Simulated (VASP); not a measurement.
These are PBE GGA, VASP's PBE PAW potentials (set 64) (plane waves; VASP 6.6.1) values and carry that method's errors.

A VASP calculation is set up with these files.

### POSCAR
```
HgS
1
    4.4276346551     0.0000000000    -0.0000000000
   -2.2138173275     3.8344436741     0.0000000000
    0.0000000000     0.0000000000     9.7264067983
Hg S
3 3
Direct
  0.2413856544   1.0000000000   0.6666670000
  0.0000000000   0.2413856544   0.3333330000
  0.7586143456   0.7586143456   1.0000000000
  0.5440469278   1.0000000000   0.1666670000
  1.0000000000   0.5440469278   0.8333330000
  0.4559530722   0.4559530722   0.5000000000
```

### INCAR
```
# general
SYSTEM  = HgS
PREC    = Accurate
ENCUT   = 480   # plane-wave cut-off (eV)
LREAL   = F   # projection in real space or not
LASPH   = T

# electronic loop
EDIFF   = 1E-6   # SCF stop (eV)
NELM    = 100   # most electronic steps
ALGO    = Normal
LMAXMIX = 6

# smearing
ISMEAR  = 0   # Gaussian
SIGMA   = 0.05   # width (eV)

# functional
GGA     = PE   # PBE

# ions
IBRION  = 2
NSW     = 60   # most ionic steps
ISIF    = 3
EDIFFG  = -0.02   # ionic stop

# output
LWAVE   = F
LCHARG  = F
```

KPOINTS:
```
Regular mesh
0
G
 5 5 2
```

POTCAR, in this order: Hg S (PBE.64 set). Program: vasp_std.

The resulting files:

**OSZICAR**
```
       N       E                     dE             d eps       ncg     rms          rms(c)
DAV:   1     0.375068865119E+03    0.37507E+03   -0.24435E+04   640   0.143E+03
DAV:   2     0.831161394905E+01   -0.36676E+03   -0.35684E+03   720   0.344E+02
DAV:   3    -0.152253241169E+02   -0.23537E+02   -0.23409E+02   792   0.842E+01
DAV:   4    -0.155401646784E+02   -0.31484E+00   -0.31460E+00   688   0.103E+01
DAV:   5    -0.155459934772E+02   -0.58288E-02   -0.58284E-02   784   0.139E+00    0.158E+01
DAV:   6    -0.136862489988E+02    0.18597E+01   -0.52002E+00   848   0.206E+01    0.123E+01
DAV:   7    -0.136965057755E+02   -0.10257E-01   -0.15889E+00   776   0.577E+00    0.537E+00
DAV:   8    -0.136789502290E+02    0.17556E-01   -0.17365E-01   720   0.345E+00    0.754E-01
DAV:   9    -0.136763738056E+02    0.25764E-02   -0.25781E-02   736   0.145E+00    0.196E-01
DAV:  10    -0.136766471855E+02   -0.27338E-03   -0.15222E-03   752   0.222E-01    0.167E-01
DAV:  11    -0.136767606525E+02   -0.11347E-03   -0.57695E-04   696   0.169E-01    0.487E-02
DAV:  12    -0.136767779409E+02   -0.17288E-04   -0.97804E-05   744   0.642E-02    0.319E-02
DAV:  13    -0.136767797395E+02   -0.17985E-05   -0.46709E-06   704   0.162E-02    0.215E-02
DAV:  14    -0.136767782374E+02    0.15021E-05   -0.60224E-06   672   0.200E-02    0.722E-03
DAV:  15    -0.136767784153E+02   -0.17790E-06   -0.18837E-06   456   0.706E-03
   1 F= -.13676778E+02 E0= -.13676778E+02  d E =-.136768E+02
```

File OUTCAR:
```
------------------------ aborting loop because EDIFF is reached ----------------------------------------
  FORCE on cell =-STRESS in cart. coord.  units (eV):
  Direction    XX          YY          ZZ          XY          YZ          ZX
  --------------------------------------------------------------------------------------
  Total        0.0999743      0.0999743      0.0990032      0.0000000      0.0000000     -0.0000000
  in kB        0.9700019      0.9700017      0.9605795      0.0000000      0.0000000     -0.0000000
  external PRESSURE =       0.9668610 kB  Pullay stress =       0.0000000 kB
  volume of cell :      165.13
      direct lattice vectors                 reciprocal lattice vectors
     4.427634655  0.000000000  0.000000000     0.225854226  0.130397013  0.000000000
    -2.213817328  3.834443674  0.000000000     0.000000000  0.260794025  0.000000000
     0.000000000  0.000000000  9.726406798     0.000000000  0.000000000  0.102812891
  FREE ENERGIE OF THE ION-ELECTRON SYSTEM (eV)
  ---------------------------------------------------
  free  energy   TOTEN  =       -13.6767784153 eV

  energy  without entropy=      -13.6767784153  energy(sigma->0) =      -13.67677842

 reached required accuracy - stopping structural energy minimisation
```
(Selected blocks of OUTCAR.)

Without a dispersion term in the relaxation, distances and binding between the weakly bound layers, chains or molecules are unreliable, and so is what depends on them.

The structure comes from a computed database's HgS entry (P3_221), a phase known from measurement. It was relaxed first. The start is the result of an earlier pass.
